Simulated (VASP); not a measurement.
# Ta2SiN2 (I4/mmm) in VASP: further runs, part 2 of 2

VASP 6.6.1. Earlier steps stand in the parts before.

**4. Relaxation of cell and atoms, PBE**

This run uses another cell than the first one, of 15.90 Å³/atom, 1.206 times its volume.

Input file INCAR:

```
ALGO = Fast ; EDIFF = 1E-4
EDIFFG = -0.08 ; ENCUT = 520
GGA = PE ; IBRION = 2
ISIF = 3 ; ISMEAR = 0
KPAR = 2 ; LASPH = T
LCHARG = F ; LREAL = F
LWAVE = F ; NELM = 60
NSW = 24 ; PREC = Normal
SIGMA = 0.15
```

Input file KPOINTS:

```
k-points
0
Gamma
  4 4 4
```

Input file POSCAR:

```
Ta2SiN2
1.0
   -2.4815746700      2.4815746700      3.2267752300
    2.4815746700     -2.4815746700      3.2267752300
    2.4815746700      2.4815746700     -3.2267752300
Ta Si N
2 1 2
Direct
    0.7500000000      0.2500000000      0.5000000000
    0.2500000000      0.7500000000      0.5000000000
    0.5000000000      0.5000000000      0.0000000000
    0.5000000000      0.0000000000      0.5000000000
    0.0000000000      0.5000000000      0.5000000000
```

Command:

```
> cat potpaw_PBE.64/Ta_pv/POTCAR potpaw_PBE.64/Si/POTCAR potpaw_PBE.64/N/POTCAR > POTCAR
> mpirun -np 2 vasp_std > vasp.out
```

Wall time 3.3 min (2 MPI ranks of Intel Xeon Platinum 8259CL at 2.50GHz (Skylake/Cascade Lake), shared host); peak memory 0.18 GiB.

Results (log left out):

```yaml
Free_energy: -45.3139 eV
Relaxed_volume: 13.12 Å³/atom
Relaxed_cell: a = 4.975 Å, b = 4.975 Å, c = 4.975 Å, α = 132.53°, β = 132.53°, γ = 69.39°
Space_group_after_relaxing_to_0.05_Å: I4/mmm (No. 139)
Energy_gained_by_relaxing: 2903.3 meV/atom
Ionic_steps: 17
Pressure_after_relaxing: 0.1 GPa
Band_gap_on_the_k_mesh: none (metal or under the smearing width)
```

Stress tensor (GPa, compression positive):
```
 0.14  0.00  0.00
 0.00  0.14  0.00
 0.00  0.00 -0.13
```

Step by step:
```csv
step,energy change (eV),largest force (eV/Å),pressure (GPa),volume (Å³)
1,0.0000,0.0000,78.66,79.48
2,12.5973,0.0000,-33.95,165.37
3,-7.9652,0.0000,-32.90,110.65
4,-10.8190,0.0000,-25.88,103.03
5,-10.9735,0.0000,8.23,91.21
6,-11.7639,0.0000,-15.32,97.67
7,-11.8111,0.0000,-10.62,96.10
8,-11.8119,0.0000,-11.57,96.43
9,-13.3420,0.0000,-10.46,82.36
10,-7.9955,0.0000,127.53,46.13
11,-13.9258,0.0000,-8.01,76.32
12,-14.2854,0.0000,15.81,60.39
13,-14.4753,0.0000,0.32,67.30
14,-14.4946,0.0000,2.89,65.76
15,-14.4944,0.0000,4.05,65.20
16,-14.3780,0.0000,-8.19,66.56
17,-14.5163,0.0000,0.05,65.59
```

Final structure:
```
Ta Si N
1.0
    -2.00229    2.00229    4.09003
     2.00229   -2.00229    4.09003
     2.00229    2.00229   -4.09003
Ta Si N
2 1 2
Direct
  0.75000 0.25000 0.50000
  0.25000 0.75000 0.50000
  0.50000 0.50000 0.00000
  0.50000 0.00000 0.50000
  0.00000 0.50000 0.50000
```

Levels at points of the mesh, in eV from the Fermi level:
```tsv
k point	band 15	band 16	band 17	band 18	band 19	band 20	band 21	band 22
(0.00, 0.00, 0.00)	-2.66	-1.70	-1.70	-1.08	2.44	2.44	2.91	2.91
(0.50, 0.00, 0.00)	-2.82	-2.31	-0.13	0.24	0.86	1.00	1.74	1.74
(0.50, 0.50, 0.00)	-2.69	-2.48	-0.62	0.09	0.99	1.40	1.74	2.67
(0.50, 0.50, 0.50)	-2.25	-2.25	-1.61	-1.22	-1.22	-0.36	5.05	5.20
```

Caveat: the k mesh is coarse (spacing up to 0.45 Å⁻¹), so the values aren't converged; the volume moved by over 15 % at a fixed basis, so the end points are rough; the relaxation stopped at a loose force limit of 0.08 eV/Å, so its end isn't a converged minimum. Spin-orbit coupling is left out, which matters for the levels of Ta.

**5. Relaxation of cell and atoms, PBE**

INCAR: that of step 4 with these lines changed.

```diff
@@ -5,3 +5,3 @@
 KPAR = 2 ; LASPH = T
-LCHARG = F ; LREAL = F
+LCHARG = F ; LREAL = Auto
 LWAVE = F ; NELM = 60
```

Input file KPOINTS:

```
k-points
0
Gamma
  2 2 5
```

Input file POSCAR:

```
Ta2SiN2
1.0
    6.5814495400      0.0000000000      0.0000000000
    0.0000000000      6.5814495400      0.0000000000
    0.0000000000      0.0000000000      3.1196978800
Ta Si N
4 2 4
Direct
    0.6700889600      0.1700889600      0.5000000000
    0.3299110400      0.8299110400      0.5000000000
    0.1700889600      0.3299110400      0.5000000000
    0.8299110400      0.6700889600      0.5000000000
    0.5000000000      0.5000000000      0.0000000000
    0.0000000000      0.0000000000      0.0000000000
    0.1269995600      0.6269995600      0.0000000000
    0.8730004400      0.3730004400      0.0000000000
    0.6269995600      0.8730004400      0.0000000000
    0.3730004400      0.1269995600      0.0000000000
```

Command:

```
> cat potpaw_PBE.64/Ta_pv/POTCAR potpaw_PBE.64/Si/POTCAR potpaw_PBE.64/N/POTCAR > POTCAR
> mpirun -np 2 vasp_std > vasp.out
```

Wall time 2.8 min (2 MPI ranks of Intel Xeon Platinum 8259CL at 2.50GHz (Skylake/Cascade Lake), shared host); peak memory 0.19 GiB.

It converged, with:

```yaml
Free_energy: -91.6337 eV
Relaxed_volume: 11.38 Å³/atom
Relaxed_cell: a = 6.338 Å, b = 6.338 Å, c = 2.832 Å, α = 90.00°, β = 90.00°, γ = 90.00°
Space_group_after_relaxing_to_0.05_Å: P4/mbm (No. 127)
Energy_gained_by_relaxing: 282.3 meV/atom
Ionic_steps: 13
Pressure_after_relaxing: 0.2 GPa
Largest_force_after_relaxing: 0.021 eV/Å
Band_gap_on_the_k_mesh: none (metal or under the smearing width)
```

Forces in eV/Å, atoms in the order of the input:
```
Ta   0.015  0.015  0.000
Ta  -0.015 -0.015  0.000
Ta   0.015 -0.015  0.000
Ta  -0.015  0.015  0.000
Si   0.000  0.000  0.000
Si   0.000  0.000  0.000
N    0.000  0.000  0.000
N    0.000  0.000  0.000
N    0.000  0.000  0.000
N    0.000  0.000  0.000
```

Stress tensor (GPa, compression positive):
```
0.14 0.00 0.00
0.00 0.14 0.00
0.00 0.00 0.27
```

Step by step:
```
step  energy change (eV)  largest force (eV/Å)  pressure (GPa)  volume (Å³)
   1              0.0000                0.7596          -29.82       135.13
   2              2.3252                0.8900           88.46        91.50
   3             -2.6364                0.7543           -1.16       114.05
   4             -2.6473                0.7561            1.03       113.11
   5             -2.6477                0.7570            1.85       112.69
   6             -2.8075                0.2674            0.94       113.25
   7             -2.8148                0.1785            0.77       113.38
   8             -2.8150                0.1738            0.88       113.40
   9             -2.8149                0.1666            0.80       113.42
  10             -2.8202                0.0223           -1.18       114.34
  11             -2.8209                0.0678           -0.89       114.11
  12             -2.8218                0.0941            0.46       113.55
  13             -2.8228                0.0209            0.19       113.77
```

Final structure:
```
CELL_PARAMETERS angstrom
6.33839 0.00000 0.00000
0.00000 6.33839 0.00000
0.00000 0.00000 2.83196
ATOMIC_POSITIONS crystal
Ta 0.66274 0.16274 0.50000
Ta 0.33726 0.83726 0.50000
Ta 0.16274 0.33726 0.50000
Ta 0.83726 0.66274 0.50000
Si 0.50000 0.50000 0.00000
Si 0.00000 0.00000 0.00000
N 0.13358 0.63358 0.00000
N 0.86642 0.36642 0.00000
N 0.63358 0.86642 0.00000
N 0.36642 0.13358 0.00000
```

Levels at points of the mesh, in eV from the Fermi level:
| k point | band 34 | band 35 | band 36 | band 37 | band 38 | band 39 |
| --- | --- | --- | --- | --- | --- | --- |
| (0.00, 0.00, 0.00) | -1.76 | -0.34 | -0.34 | 0.63 | 1.38 | 1.38 |
| (0.50, 0.00, 0.00) | -1.38 | -0.58 | -0.58 | 0.47 | 0.47 | 1.63 |
| (0.50, 0.50, 0.00) | -1.29 | -0.01 | -0.01 | 0.26 | 0.26 | 1.77 |

Caveat: the k mesh is coarse (spacing up to 0.48 Å⁻¹), so the values aren't converged; the volume moved by over 15 % at a fixed basis, so the end points are rough; the relaxation stopped at a loose force limit of 0.08 eV/Å, so its end isn't a converged minimum. The run has no spin-orbit coupling, so splittings on Ta are missing.

**6. The runs side by side**

```csv
k mesh,gap on the mesh (eV),pressure (GPa),relaxed volume (Å³/atom),largest force (eV/Å)
6 × 6 × 6,none,0.0,13.36,0.05
3 × 3 × 4,none,-0.6,-,0.01
4 × 4 × 4,none,0.1,13.12,-
2 × 2 × 5,none,0.2,11.38,0.02
```

Alike in all rows: task relaxation of cell and atoms; level PBE; potentials or basis VASP PAW PBE potentials, release 64 (Ta_pv, Si, N); no spin polarisation; cell relaxed; cutoff (eV) 520; smearing gaussian 0.15 eV; the mesh is coarse, so values aren't converged.

Caveats: all runs use coarse meshes; the relaxation stopped at a loose force limit of 0.08 eV/Å, so its end isn't a converged minimum; the volume moved by over 15 % at a fixed basis, so the end points are rough (some runs).

Total energies depend on the potentials used, so only differences within one code and one set of settings carry meaning.
